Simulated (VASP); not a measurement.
# Zr2CF2 in VASP: further runs

Runs on Zr2CF2. Level: PBE+D3(BJ). Tasks: single point.

Everything below comes from runs of VASP 6.6.1. Logs are shortened: lines on timing, memory, paths and dates and some standing lists are left out, and cuts for length are marked.

## (1) The slab as given

The cell holds a slab with vacuum, 5 atoms: a = 3.282 Å, b = 3.282 Å, c = 34.000 Å, α = 90.00°, β = 90.00°, γ = 120.00°.

The cell was built by a generator and needn't be a form met in nature.

## (2) Single point, PBE+D3(BJ)

The input, INCAR:

```
SYSTEM = Zr2CF2
ALGO = Fast
DIPOL = 0.5 0.5 0.500
EDIFF = 1E-6
ENCUT = 520
GGA = PE
IDIPOL = 3
ISIF = 2
ISMEAR = 0
IVDW = 12
LASPH = .True.
LCHARG = .True.
LDIPOL = .True.
LELF = .True.
LREAL = .False.
LVACPOTAV = .True.
LVHAR = .True.
LWAVE = .False.
NBANDS = 29
NELM = 100
PREC = Accurate
SIGMA = 0.1
```

The input, KPOINTS:

```
k-points
0
Gamma
  12 12 1
  0 0 0
```

The input, POSCAR:

```
Zr2CF2
1.0
    3.2816259962      0.0000000000      0.0000000000
   -1.6408129981      2.8419714784      0.0000000000
    0.0000000000      0.0000000000     34.0000000000
Zr C F
2 1 2
Direct
    0.3333333333      0.6666666667      0.5362569055
    0.6666666667      0.3333333333      0.4637430945
    0.0000000000      0.0000000000      0.5000000000
    0.6666666667      0.3333333333      0.5755410036
    0.3333333333      0.6666666667      0.4244589964
```

Potentials or basis: VASP PAW PBE potentials, release 64 (Zr_sv, C, F).

On the command line:

```console
cat potpaw_PBE.64/Zr_sv/POTCAR potpaw_PBE.64/C/POTCAR potpaw_PBE.64/F/POTCAR > POTCAR
mpirun -np 1 vasp_std > vasp.out
```

OUTCAR:

```text
SYSTEM = Zr2CF2
   EDIFF = 1E-6
   ENCUT = 520
   GGA = PE
   ISIF = 2
   ISMEAR = 0
   IVDW = 12
   LASPH = .True.
   LREAL = .False.
   NELM = 100
   PREC = Accurate
 IVDW          = 12

 ion  position               nearest neighbor table
   1  0.333  0.667  0.536-   3 2.26   3 2.26   3 2.26   4 2.32   4 2.32   4 2.32   2 3.11   2 3.11
                             2 3.11
   2  0.667  0.333  0.464-   3 2.26   3 2.26   3 2.26   5 2.32   5 2.32   5 2.32   1 3.11   1 3.11
                             1 3.11
   3  0.000  0.000  0.500-   1 2.26   2 2.26   1 2.26   2 2.26   2 2.26   1 2.26
   4  0.667  0.333  0.576-   1 2.32   1 2.32   1 2.32
   5  0.333  0.667  0.424-   2 2.32   2 2.32   2 2.32

  LATTYP: Found a hexagonal cell.
 ALAT       =     3.2816259962
 C/A-ratio  =    10.3607175343

  Lattice vectors:

 A1 = (   3.2816259962,   0.0000000000,   0.0000000000)
 A2 = (  -1.6408129981,   2.8419714784,   0.0000000000)
 A3 = (   0.0000000000,   0.0000000000,  34.0000000000)

Analysis of symmetry for initial positions (statically):
=====================================================================
 Subroutine PRICEL returns:
 Original cell was already a primitive cell.

 Routine SETGRP: Setting up the symmetry group for a
 hexagonal supercell.

 Subroutine GETGRP returns: Found 12 space group operations
 (whereof 12 operations were pure point group operations)
 out of a pool of 24 trial point group operations.

The static configuration has the point symmetry D_3d.

Analysis of symmetry for dynamics (positions and initial velocities):
=====================================================================
 Subroutine PRICEL returns:
 Original cell was already a primitive cell.

 Routine SETGRP: Setting up the symmetry group for a
 hexagonal supercell.

 Subroutine GETGRP returns: Found 12 space group operations
 (whereof 12 operations were pure point group operations)
 out of a pool of 24 trial point group operations.

The dynamic configuration has the point symmetry D_3d.

 Subroutine INISYM returns: Found 12 space group operations
 (whereof 12 operations are pure point group operations),
 and found     1 'primitive' translations

----------------------------------------------------------------------------------------

                                     Primitive cell

  volume of cell :     317.0938

  direct lattice vectors                    reciprocal lattice vectors
     3.281625996  0.000000000  0.000000000     0.304726986  0.175934208  0.000000000
    -1.640812998  2.841971478  0.000000000     0.000000000  0.351868415  0.000000000
     0.000000000  0.000000000 34.000000000     0.000000000  0.000000000  0.029411765

  length of vectors
     3.281625996  3.281625996 34.000000000     0.351868415  0.351868415  0.029411765

  position of ions in fractional coordinates (direct lattice)
     0.333333333  0.666666667  0.536256905
     0.666666667  0.333333333  0.463743095
     0.000000000  0.000000000  0.500000000
     0.666666667  0.333333333  0.575541004
     0.333333333  0.666666667  0.424458996

  ion indices of the primitive-cell ions
   primitive index   ion index
                 1           1
                 2           2
                 3           3
                 4           4
                 5           5

----------------------------------------------------------------------------------------

 KPOINTS: k-points

Automatic generation of k-mesh.
 Grid dimensions read from file:
 generate k-points for:   12   12    1

 Generating k-lattice:

  Cartesian coordinates                     Fractional coordinates (reciprocal lattice)
     0.025393916  0.014661184  0.000000000     0.083333333  0.000000000  0.000000000
     0.000000000  0.029322368  0.000000000     0.000000000  0.083333333  0.000000000
     0.000000000  0.000000000  0.029411765     0.000000000  0.000000000  1.000000000

  Length of vectors
     0.029322368  0.029322368  0.029411765

  Shift w.r.t. Gamma in fractional coordinates (k-lattice)
     0.000000000  0.000000000  0.000000000

 Subroutine IBZKPT returns following result:
 ===========================================

 Found     19 irreducible k-points:

 Following reciprocal coordinates:
            Coordinates               Weight
  0.000000  0.000000  0.000000      1.000000
  0.083333  0.000000  0.000000      6.000000
  0.166667  0.000000  0.000000      6.000000
  0.250000  0.000000  0.000000      6.000000
  0.333333  0.000000  0.000000      6.000000
  0.416667  0.000000  0.000000      6.000000
[... 11 lines left out ...]
  0.333333  0.250000  0.000000     12.000000
  0.333333  0.333333  0.000000      2.000000
   k-points           NKPTS =     19   k-points in BZ     NKDIM =     19   number of bands    NBANDS=     29
   number of dos      NEDOS =    301   number of ions     NIONS =      5
   total plane-waves  NPLWV = 147456
   dimension x,y,z NGX =    24 NGY =   24 NGZ =  256
   dimension x,y,z NGXF=    48 NGYF=   48 NGZF=  512
   ions per type =               2   1   2
   NGX,Y,Z   is equivalent  to a cutoff of  12.16, 12.16, 12.52 a.u.
   NGXF,Y,Z  is equivalent  to a cutoff of  24.32, 24.32, 25.03 a.u.
 SYSTEM =  Zr2CF2
   PREC   = accura    normal or accurate (medium, high low for compatibility)
   ISTART =      0    job   : 0-new  1-cont  2-samecut
   ICHARG =      2    charge: 1-file 2-atom 10-const
   ISPIN  =      1    spin polarized calculation?
   LNONCOLLINEAR =      F non collinear calculations
   LSORBIT =      F    spin-orbit coupling
   LASPH  =      T    aspherical Exc in radial PAW
   ENCUT  =  520.0 eV  38.22 Ry    6.18 a.u.   6.10  6.10 63.22*2*pi/ulx,y,z
   NELM   =    100;   NELMIN=  2; NELMDL= -5     # of ELM steps
   EDIFF  = 0.1E-05   stopping-criterion for ELM
   LREAL  =      F    real-space projection
   EDIFFG = 0.1E-04   stopping-criterion for IOM
   NSW    =      0    number of steps for IOM
   IBRION =     -1    ionic relax: 0-MD 1-quasi-New 2-CG
   NFREE  =      0    steps in history (QN), initial steepest desc. (CG)
   ISIF   =      2    stress and relaxation
   ISYM   =      2    0-nonsym 1-usesym 2-fastsym
   POTIM  = 0.5000    time-step for ionic-motion
   TEBEG  =    0.0;   TEEND  =   0.0 temperature during run
   PSTRESS=    0.0 pullay stress
   NELECT =      42.0000    total number of electrons
   NUPDOWN=      -1.0000    fix difference up-down
   EMIN   =  10.00;   EMAX   =-10.00  energy-range for DOS
   EFERMI =   0.00;   METHOD = LEGACY
   ISMEAR =     0;   SIGMA  =   0.10  broadening in eV -4-tet -1-fermi 0-gaus
   EFERMI_NEDOS =   21; number of points for ismear=-14 and -15
   IALGO  =     68    algorithm
   IMIX   =      4    mixing-type and parameters
     AMIX     =   0.40;   BMIX     =  1.00
     AMIX_MAG =   1.60;   BMIX_MAG =  1.00
  volume/ion in A,a.u.               =      63.42       427.97
  Fermi-wavevector in a.u.,A,eV,Ry     =   0.834505  1.576985  9.475067  0.696398
  Thomas-Fermi vector in A             =   1.947907
   LORBIT       =      0    0 simple, 1 ext, 2 COOP (PROOUT), +10 PAW based schemes
   GGA     = PE    functional components
   LHFCALC =     F    Hartree Fock is set to
   AEXX    =    0.0000 exact exchange contribution
   IVDW    =    12    specifies the selected vdW correction
   LEPSILON=     F    determine dielectric tensor
   LRPA    =     F    only Hartree local field effects (RPA)
 non-spin polarized calculation
 RMM-DIIS sequential band-by-band and
 Gauss-broadening in eV      SIGMA  =   0.10
  energy-cutoff  :      520.00
  volume of cell :      317.09
 maximum number of plane-waves:      8616
   NGX = 13   NGY = 13   NGZ =127

 number of electron      42.0000016 magnetization

 dipolmoment           0.000000      0.000000     -0.000000 electrons x Angstroem

 Free energy of the ion-electron system (eV)
  ---------------------------------------------------
  ext. energy  EPLUGINS =         0.00000000
  ---------------------------------------------------
  free energy    TOTEN  =       -41.19422799 eV

  energy without entropy =      -41.18721655  energy(sigma->0) =      -41.19072227

 E-fermi :  -1.3883     XC(G=0):  -2.6105

 val. band max:       -1.3894531647   @ k =   0.2500   0.2500   0.0000
 cond. band min:      -1.3319198611   @ k =   0.2500   0.2500   0.0000
 fundamental gap:      0.0575333036
 Fermi energy:        -1.3882948639

 k-point     1 :       0.0000    0.0000    0.0000
  band No.  band energies     occupation
      1     -50.8858      2.00000
      2     -50.7781      2.00000
      3     -29.6390      2.00000
      4     -29.0658      2.00000
      5     -28.6301      2.00000
      6     -28.6301      2.00000
[... 21 lines left out ...]
     28       1.3247      0.00000
     29       1.3254      0.00000

 k-point     2 :       0.0833    0.0000    0.0000
  band No.  band energies     occupation
      1     -50.8788      2.00000
      2     -50.7743      2.00000
      3     -29.6092      2.00000
      4     -29.0902      2.00000
      5     -28.6609      2.00000
      6     -28.6476      2.00000
[... 21 lines left out ...]
     28       1.5195      0.00000
     29       1.6278      0.00000

 k-point     3 :       0.1667    0.0000    0.0000
  band No.  band energies     occupation
      1     -50.8593      2.00000
      2     -50.7641      2.00000
      3     -29.5242      2.00000
      4     -29.1817      2.00000
      5     -28.8393      2.00000
      6     -28.6917      2.00000
[... 21 lines left out ...]
     28       1.8472      0.00000
     29       2.1892      0.00000

 k-point     4 :       0.2500    0.0000    0.0000
  band No.  band energies     occupation
      1     -50.8316      2.00000
      2     -50.7511      2.00000
      3     -29.4006      2.00000
      4     -29.3416      2.00000
      5     -29.0853      2.00000
      6     -28.7474      2.00000
[... 21 lines left out ...]
     28       2.1862      0.00000
     29       2.7623      0.00000

 k-point     5 :       0.3333    0.0000    0.0000
  band No.  band energies     occupation
      1     -50.8020      2.00000
      2     -50.7397      2.00000
      3     -29.5288      2.00000
      4     -29.3139      2.00000
      5     -29.2383      2.00000
      6     -28.8000      2.00000
[... 21 lines left out ...]
     28       2.4650      0.00000
     29       3.2173      0.00000
[... 350 lines left out ...]
     28       3.6643      0.00000
     29       4.8134      0.00000

 k-point    17 :       0.2500    0.2500    0.0000
  band No.  band energies     occupation
      1     -50.7683      2.00000
      2     -50.7323      2.00000
      3     -29.5093      2.00000
      4     -29.4481      2.00000
      5     -29.0667      2.00000
      6     -29.0226      2.00000
[... 21 lines left out ...]
     28       3.7033      0.00000
     29       4.9477      0.00000

 k-point    18 :       0.3333    0.2500    0.0000
  band No.  band energies     occupation
      1     -50.7520      2.00000
      2     -50.7335      2.00000
      3     -29.5285      2.00000
      4     -29.4478      2.00000
      5     -29.1562      2.00000
      6     -28.9462      2.00000
[... 21 lines left out ...]
     28       3.8688      0.00000
     29       5.0578      0.00000

 k-point    19 :       0.3333    0.3333    0.0000
  band No.  band energies     occupation
      1     -50.7400      2.00000
      2     -50.7400      2.00000
      3     -29.4543      2.00000
      4     -29.4543      2.00000
      5     -29.2513      2.00000
      6     -28.9581      2.00000
[... 21 lines left out ...]
     28       3.5736      0.00000
     29       5.0789      0.00000

------------------------ aborting loop because EDIFF is reached ----------------------------------------

 Edisp (eV)   -1.00504

 E8    (eV) :    -0.4740

  FORCE on cell =-STRESS in cart. coord.  units (eV):
  Direction    XX          YY          ZZ          XY          YZ          ZX
  --------------------------------------------------------------------------------------
  -------------------------------------------------------------------------------------
  Total       0.05393     0.05393    -0.00407    -0.00000     0.00000    -0.00000
  in kB       0.27251     0.27251    -0.02055    -0.00000     0.00000    -0.00000
  external pressure =        0.17 kB  Pullay stress =        0.00 kB

 VOLUME and BASIS-vectors are now :
 -----------------------------------------------------------------------------
  energy-cutoff  :      520.00
  volume of cell :      317.09
      direct lattice vectors                 reciprocal lattice vectors
     3.281625996  0.000000000  0.000000000     0.304726986  0.175934208  0.000000000
    -1.640812998  2.841971478  0.000000000     0.000000000  0.351868415  0.000000000
     0.000000000  0.000000000 34.000000000     0.000000000  0.000000000  0.029411765

 POSITION                                       TOTAL-FORCE (eV/Angst)
 -----------------------------------------------------------------------------------
     -0.00000      1.89465     18.23273        -0.000000      0.000000     -0.002784
      1.64081      0.94732     15.76727         0.000000     -0.000000      0.002784
      0.00000      0.00000     17.00000         0.000000      0.000000     -0.000000
      1.64081      0.94732     19.56839         0.000000      0.000000      0.018994
     -0.00000      1.89465     14.43161        -0.000000     -0.000000     -0.018994
 -----------------------------------------------------------------------------------
    total drift:                               -0.000000      0.000000      0.000000

  FREE ENERGIE OF THE ION-ELECTRON SYSTEM (eV)
  ---------------------------------------------------
  free  energy   TOTEN  =       -42.1992711148 eV

  energy  without entropy=      -42.1922596720  energy(sigma->0) =      -42.19576539

 vacuum level on the upper side and lower side of the slab         2.630         2.630
```

Run time: 5.7 min. Hardware: 1 thread of Intel Xeon Platinum 8488C (Sapphire Rapids), shared host; peak memory 0.46 GiB.

What came out:

```yaml
Free_energy: -42.1993 eV
Largest_force: 0.019 eV/Å
Band_gap_on_the_k_mesh: none (metal or under the smearing width)
Dispersion_energy_per_atom: -0.201 eV
Work_function_of_the_upper_face: 4.02 eV
Work_function_of_the_lower_face: 4.02 eV
```

Forces in eV/Å, atoms in the order of the input:
```
Zr   0.000  0.000 -0.003
Zr   0.000  0.000  0.003
C    0.000  0.000  0.000
F    0.000  0.000  0.019
F    0.000  0.000 -0.019
```

(Part 1 of 2 ends here.)
